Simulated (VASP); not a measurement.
## RePd with RPBE: from relaxation to properties

What structure does RePd take at this level, and what are its properties? The steps: relaxing cell and atoms (RPBE), second relaxation, single point with fields (RPBE), band structure (RPBE), total and projected DOS (RPBE), bands along the symmetry lines (RPBE + SOC), core levels (RPBE) and band structure (RPBE), changed input. The cell is invented: it takes the structure of a Materials Project entry for ReOs (space group 187 there), with some of its atoms replaced by other elements, volume scaled by an estimate. It may not be a known or stable phase. The atoms of the start are displaced at random from the sites of a P-6m2 cell.

Method: RPBE; plane waves and PAW (Re, Pd), in the first sound run; inputs show where later runs differ, in VASP 6.6.1.

## 1. The structure

Before any relaxation, the start is as follows. Symmetry: P1, No. 1, triclinic system. Conventional cell: a = 2.760 Å, b = 2.760 Å, c = 4.387 Å, α = 90.00°, β = 90.00°, γ = 120.00°. Re has 6 Pd at 2.69 to 2.73 Å and 6 Re at 2.76 Å nearest. Nearest to Pd lie 6 Re at 2.69 to 2.73 Å and 6 Pd at 2.76 Å. It derives from ReOs. it takes the structure of a Materials Project entry for ReOs (space group 187 there), with some of its atoms replaced by other elements, volume scaled by an estimate. Farther neighbours are not listed.

Structure file:

```xyz
2
Lattice="2.7603 0.0000 0.0000 -1.3801 2.3904 0.0000 0.0000 0.0000 4.3871" Properties=species:S:1:pos:R:3 pbc="T T T"
Re    1.3709    0.7785    2.1873
Pd    0.0076    0.0078    0.0036
```

## 2. Relaxing cell and atoms (RPBE)

Properties are meant for the cell that this level of theory prefers, so cell and atoms are relaxed first (ISIF = 3) until forces and stress are small; EDIFFG sets the threshold. RPBE by itself binds more weakly than PBE and expands cells.

INCAR

```
SYSTEM = RePd
PREC = Accurate
ENCUT = 400
EDIFF = 1E-06
NELM = 100
ISMEAR = 1
SIGMA = 0.2
LREAL = .FALSE.
ALGO = Normal
GGA = RP
LORBIT = 11
LWAVE = .FALSE.
LCHARG = .FALSE.
IBRION = 2
NSW = 60
ISIF = 3
EDIFFG = -0.01
```

POSCAR

```
RePd
1.0
    2.7602530000      0.0000000000      0.0000000000
   -1.3801260000      2.3904490000      0.0000000000
    0.0000000000      0.0000000000      4.3870730000
Re Pd
1 1
Direct
    0.6595090000      0.3256770000      0.4985760000
    0.0043760000      0.0032650000      0.0008250000
```

KPOINTS

```
Automatic mesh
0
Gamma
8 8 5
0 0 0
```

PAW data sets: Re and Pd (PBE family, release 64).

Run with:

```sh
$ mpirun -np 1 vasp_std
```

The program printed:

```text
[banner, memory and clock lines left out]
running    1 mpi-ranks, on    1 nodes
 distrk:  each k-point on    1 cores,    1 groups
 distr:  one band on    1 cores,    1 groups

 POSCAR found type information on POSCAR RePd
 POSCAR found :  2 types and       2 ions
|                                                                             |
|               ----> ADVICE to this user running VASP <----                  |
|                                                                             |
|     You enforced a specific xc type in the INCAR file but a different       |
|     [... a line on the potential file left out ...]
|     I HOPE YOU KNOW WHAT YOU ARE DOING!                                     |
|                                                                             |

 LDA part: xc-table for (Slater+PW92), standard interpolation
 POSCAR, INCAR and KPOINTS ok, starting setup
 FFT: planning ... GRIDC
 FFT: planning ... GRID_SOFT
 FFT: planning ... GRID
 WAVECAR not read
 entering main loop
       N       E                     dE             d eps       ncg     rms          rms(c)
DAV:   1     0.492491369765E+02    0.49249E+02   -0.70273E+03  6668   0.135E+03
DAV:   2    -0.159357671210E+02   -0.65185E+02   -0.58683E+02  5992   0.286E+02
DAV:   3    -0.171822601990E+02   -0.12465E+01   -0.12193E+01  6296   0.524E+01
DAV:   4    -0.171909008134E+02   -0.86406E-02   -0.86335E-02  5012   0.276E+00
DAV:   5    -0.171913241718E+02   -0.42336E-03   -0.42331E-03  5976   0.597E-01    0.264E+01
DAV:   6    -0.163217080599E+02    0.86962E+00   -0.13152E+00  6372   0.233E+01    0.104E+01
DAV:   7    -0.161527544921E+02    0.16895E+00   -0.54502E-01  6340   0.273E+01    0.187E+00
DAV:   8    -0.161117616561E+02    0.40993E-01   -0.10722E-01  6448   0.116E+01    0.135E+00
DAV:   9    -0.161038143787E+02    0.79473E-02   -0.12258E-02  5584   0.125E+00    0.931E-02
DAV:  10    -0.161037728377E+02    0.41541E-04   -0.37783E-04  5936   0.422E-01    0.834E-02
DAV:  11    -0.161037837808E+02   -0.10943E-04   -0.51598E-05  6352   0.124E-01    0.154E-02
DAV:  12    -0.161037831269E+02    0.65389E-06   -0.23396E-06  3040   0.191E-02
   1 F= -.16103783E+02 E0= -.16105511E+02  d E =-.161038E+02
 curvature:   0.00 expect dE= 0.000E+00 dE for cont linesearch  0.000E+00
 trial: gam= 0.00000 g(F)=  0.319E-02 g(S)=  0.415E+00 ort = 0.000E+00 (trialstep = 0.100E+01)
 search vector abs. value=  0.418E+00
 bond charge predicted
       N       E                     dE             d eps       ncg     rms          rms(c)
DAV:   1    -0.195179223756E+02   -0.34141E+01   -0.81800E+01  5832   0.292E+02    0.188E+01
DAV:   2    -0.188020504493E+02    0.71587E+00   -0.21144E+01  6384   0.782E+01    0.167E+01
DAV:   3    -0.165437049920E+02    0.22583E+01   -0.14212E+01  6416   0.108E+02    0.559E+00
DAV:   4    -0.159869662353E+02    0.55674E+00   -0.12153E+00  6064   0.193E+01    0.367E+00
DAV:   5    -0.159599409133E+02    0.27025E-01   -0.25281E-01  6344   0.183E+01    0.216E+00
DAV:   6    -0.159502082511E+02    0.97327E-02   -0.33679E-02  6428   0.380E+00    0.880E-01
DAV:   7    -0.159355148632E+02    0.14693E-01   -0.19906E-02  6652   0.559E+00    0.222E-01
DAV:   8    -0.159353218476E+02    0.19302E-03   -0.21076E-03  6456   0.101E+00    0.636E-02
DAV:   9    -0.159352661103E+02    0.55737E-04   -0.10450E-04  6652   0.341E-01    0.203E-02
DAV:  10    -0.159352631973E+02    0.29130E-05   -0.13318E-05  5272   0.911E-02    0.488E-03
DAV:  11    -0.159352629368E+02    0.26054E-06   -0.14164E-06  3176   0.379E-02
   2 F= -.15935263E+02 E0= -.15935626E+02  d E =0.168520E+00
[... from here on, the cycles between the ionic steps are left out ...]
   3 F= -.16166470E+02 E0= -.16168257E+02  d E =-.626870E-01
   4 F= -.16166603E+02 E0= -.16168407E+02  d E =-.628197E-01
   5 F= -.16172856E+02 E0= -.16173771E+02  d E =-.625318E-02
   6 F= -.16177630E+02 E0= -.16178941E+02  d E =-.110267E-01
   7 F= -.16177944E+02 E0= -.16179230E+02  d E =-.314356E-03
   8 F= -.16177981E+02 E0= -.16179246E+02  d E =-.351848E-03
   9 F= -.16178113E+02 E0= -.16179380E+02  d E =-.131983E-03
  10 F= -.16178312E+02 E0= -.16179581E+02  d E =-.330825E-03
  11 F= -.16178314E+02 E0= -.16179583E+02  d E =-.333023E-03
  12 F= -.16178353E+02 E0= -.16179642E+02  d E =-.386951E-04
  13 F= -.16178399E+02 E0= -.16179729E+02  d E =-.845742E-04
 curvature:  -0.35 expect dE=-0.237E-04 dE for cont linesearch -0.229E-08
 trial: gam= 0.23258 g(F)=  0.106E-04 g(S)=  0.569E-04 ort =-0.142E-05 (trialstep = 0.318E+00)
 search vector abs. value=  0.837E-04
 bond charge predicted
       N       E                     dE             d eps       ncg     rms          rms(c)
DAV:   1    -0.161784585099E+02   -0.58911E-04   -0.20212E-03  5820   0.155E+00    0.768E-02
DAV:   2    -0.161784498728E+02    0.86370E-05   -0.33895E-04  6436   0.448E-01    0.596E-02
DAV:   3    -0.161784074762E+02    0.42397E-04   -0.94074E-05  6372   0.372E-01    0.122E-02
DAV:   4    -0.161784052375E+02    0.22388E-05   -0.75817E-06  5744   0.355E-02    0.502E-03
DAV:   5    -0.161784047495E+02    0.48803E-06   -0.23837E-07  1980   0.138E-02
  14 F= -.16178405E+02 E0= -.16179739E+02  d E =-.569681E-05
 trial-energy change:   -0.000006  1 .order   -0.000008   -0.000021    0.000005
 step:   0.2576(harm=  0.2576)  dis= 0.00020  next Energy=   -16.178408 (dE=-0.866E-05)
 reached required accuracy - stopping structural energy minimisation
```

Elapsed: 2.1 min, on 1 MPI rank of Intel Xeon 6975P-C (Granite Rapids), shared host; peak memory 0.17 GiB.

The logs omit lines about the potential files and the build; timing stands in the text.

From OUTCAR (step 2):

```text
ion  position               nearest neighbor table
   1  0.660  0.326  0.499-   2 2.69   2 2.70   2 2.70   2 2.72   2 2.72   2 2.73
   2  0.004  0.003  0.001-   1 2.69   1 2.70   1 2.70   1 2.72   1 2.72   1 2.73

  LATTYP: Found a hexagonal cell.
 ALAT       =     2.7602530000
 C/A-ratio  =     1.5893735103

 Subroutine GETGRP returns: Found  1 space group operations
 (whereof  1 operations were pure point group operations)

The static configuration has the point symmetry C_1 .

 Found    162 irreducible k-points:

   k-points           NKPTS =    162   k-points in BZ     NKDIM =    162   number of bands    NBANDS=     12

   dimension x,y,z NGX =    18 NGY =   18 NGZ =   30
   dimension x,y,z NGXF=    36 NGYF=   36 NGZF=   60

   ENCUT  =  400.0 eV  29.40 Ry    5.42 a.u.   4.50  4.50  7.15*2*pi/ulx,y,z

   NELECT =      17.0000    total number of electrons

 k-points in reciprocal lattice and weights: Automatic mesh
   0.00000000  0.00000000  0.00000000       0.003
   0.12500000 -0.00000000  0.00000000       0.006
   0.00000000  0.12500000  0.00000000       0.006
  -0.12500000  0.12500000  0.00000000       0.006
   0.25000000 -0.00000000  0.00000000       0.006
   0.00000000  0.25000000  0.00000000       0.006
  -0.25000000  0.25000000  0.00000000       0.006
   0.37500000 -0.00000000  0.00000000       0.006
   0.00000000  0.37500000  0.00000000       0.006
[...]
0.25000000  0.37500000  0.40000000       0.006
  -0.37500000 -0.37500000  0.40000000       0.006

 average (electrostatic) potential at core
       1 -38.5630       2 -72.0453

 E-fermi :   9.1905

 k-point     1 :       0.0000    0.0000    0.0000
  band No.  band energies     occupation
    ...
      6       6.9263      2.00000
      7       6.9295      2.00000
      8       7.8312      2.00000
      9       7.8334      2.00000
     10       9.1522      1.31754
     11      10.9666     -0.00000
     12      10.9690     -0.00000

 k-point     2 :       0.1250   -0.0000    0.0000
  band No.  band energies     occupation
    ...
      6       6.3803      2.00000
      7       6.7640      2.00000
      8       7.5172      2.00000
      9       8.1622      2.00000
     10       8.3857      2.00000
     11      10.9615     -0.00000
     12      12.6827     -0.00000

 k-point     3 :       0.0000    0.1250    0.0000
  band No.  band energies     occupation
    ...
      6       6.3812      2.00000
      7       6.7613      2.00000
      8       7.5179      2.00000
      9       8.1643      2.00000
     10       8.3840      2.00000
     11      10.9631     -0.00000
     12      12.6806     -0.00000

  Total       -0.0164574     -0.0139261      0.0040236     -0.0010356      0.0004604      0.0003599
  in kB       -0.8778217     -0.7428044      0.2146147     -0.0552361      0.0245548      0.0191948
  external PRESSURE =      -0.4686705 kB  Pullay stress =       0.0000000 kB

  energy-cutoff  :      400.00
  volume of cell :       30.04
      direct lattice vectors                 reciprocal lattice vectors
     2.756845613  0.000107876 -0.000020204     0.362725211  0.209431203  0.000006278
    -1.378328817  2.387202124 -0.000012147    -0.000016391  0.418890968  0.000005455
    -0.000044678 -0.000059437  4.564074630     0.000001606  0.000002042  0.219102465

 POSITION                                       TOTAL-FORCE (eV/Angst)
 -----------------------------------------------------------------------------------
      1.37729      0.79007      2.28096         0.001955      0.002713     -0.005020
      1.37800      2.38247      4.56237        -0.001955     -0.002713      0.005020
 -----------------------------------------------------------------------------------
    total drift:                               -0.000024     -0.000124     -0.000265

  FREE ENERGIE OF THE ION-ELECTRON SYSTEM (eV)
  ---------------------------------------------------
  free  energy   TOTEN  =       -16.1784047495 eV

  energy  without entropy=      -16.1824089313  energy(sigma->0) =      -16.17973948

 reached required accuracy - stopping structural energy minimisation

 total charge
# of ion       s       p       d       tot
------------------------------------------
    1        0.600   0.574   4.639   5.812
    2        0.527   0.643   8.442   9.612
--------------------------------------------------
tot          1.127   1.217  13.080  15.424

[... 3 further parts left out ...]
```

This run has no spin polarisation. Its electron count is odd, so without a moment it is a metal by construction. The k-mesh is coarse for a metal. The PAW data sets were made with PBE, which is usual practice but a small mismatch for other functionals. The data set Re keeps the semicore shell frozen, which is cheaper and a little less accurate.

The steps of the relaxation:

```csv
step,energy less that of the first step (eV),largest force (eV/Å),pressure (GPa),volume (Å³)
1,0.0000,0.1818,11.01,28.95
2,0.1685,0.0389,-21.04,33.27
3,-0.0627,0.0963,-2.76,30.33
4,-0.0628,0.0988,-2.28,30.28
5,-0.0691,0.0558,2.11,29.84
6,-0.0738,0.0696,0.20,30.01
7,-0.0742,0.0516,-0.27,30.07
8,-0.0742,0.0386,-0.63,30.11
9,-0.0743,0.0327,-0.49,30.09
10,-0.0745,0.0261,-0.11,30.05
11,-0.0745,0.0269,-0.10,30.05
12,-0.0746,0.0214,-0.01,30.04
13,-0.0746,0.0105,0.15,30.02
14,-0.0746,0.0060,-0.05,30.04
```

```csv
cell as run,before,after,change
a (Å),2.760,2.757,-0.1 %
b (Å),2.760,2.757,-0.1 %
c (Å),4.387,4.564,+4.0 %
volume (Å³/atom),14.47,15.02,+3.8 %
```

The atoms that moved most (Å, as changes of fractional coordinates times the final cell):

```csv
atom,dx,dy,dz,length
Re1,0.008,0.013,0.005,0.016
Pd2,-0.008,-0.013,-0.005,0.016
```

Final coordinates:

```cif
data_structure
_symmetry_space_group_name_H-M 'P 1'
_symmetry_Int_Tables_number 1
_cell_length_a 2.7568
_cell_length_b 2.7565
_cell_length_c 4.5641
_cell_angle_alpha 90.001
_cell_angle_beta 90.001
_cell_angle_gamma 119.999
_cell_volume 30.04
loop_
_atom_site_label
_atom_site_type_symbol
_atom_site_fract_x
_atom_site_fract_y
_atom_site_fract_z
_atom_site_occupancy
Re1 Re 0.66506 0.33095 0.49977 1
Pd2 Pd 0.99883 0.99800 0.99963 1
```

Numbers from this step:

| Item | Value |
| --- | --- |
| electrons | 17 |
| bands | 12 |
| irreducible k-points | 162 |
| symmetry operations | 1 |
| free energy (TOTEN) | -16.18 eV |
| energy at zero smearing | -16.18 eV |
| Fermi energy | 9.191 eV |
| pressure | -0.04687 GPa |
| metallic | yes |
| SCF cycles over all ionic steps | 94 |

It ends with a largest force of 0.006 eV/Å and a pressure of -0.05 GPa.

(Continued in part 2 of 4.)

[Lines on the potential files, build, host, timing and source positions are cut from VASP's logs without a mark.]

[Logs are printed without paths, hosts, clocks, repeated set-up lines and the standing remarks that a program may print on its own settings, such as how far it seeks lower states.]

[Hosts, paths, dates, database ids (printed as entryN), source tags and the programs' standing remarks are cut or masked in the printed files.]

[A measured line is paired with the nearest computed mode of its activity, which favours agreement.]

[In band tables of VASP the shares of atoms and orbitals are scaled to a sum of 1 inside the atoms' spheres.]
